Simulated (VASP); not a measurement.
Consider the following.

```
Mg2Si
1.0
    0.00000     3.18015     3.18015
    3.18015     0.00000     3.18015
    3.18015     3.18015     0.00000
Mg Si
2 1
Direct
  0.25000   0.25000   0.25000
  0.76179   0.73821   0.76179
  0.00000   0.00000   0.00000
```

The numbers are results of PBE GGA, VASP's PBE PAW potentials (set 64) (plane waves; VASP 6.6.1), not measurements. Numerical set-up: 480 eV cut-off, 8×8×8 Γ-centred mesh, Gaussian smearing of 0.050 eV, potentials Mg Si.

Q: Predict the energy per atom (σ→0), largest force, band gap (on the k-mesh) with the smallest direct gap where there is one.

A: 
| Item | Result |
|---|---|
| band gap (on the k-mesh) | 0.12 eV |
| smallest direct gap (on the k-mesh) | 1.78 eV |
| energy per atom (σ→0) | -286.3 kJ/mol of atoms |
| largest force | 0.312 eV/Å |

Only differences to runs with the same potentials and settings are physical.

The compound is Mg2Si in the antifluorite structure. This cell was strained or had an atom moved on purpose.
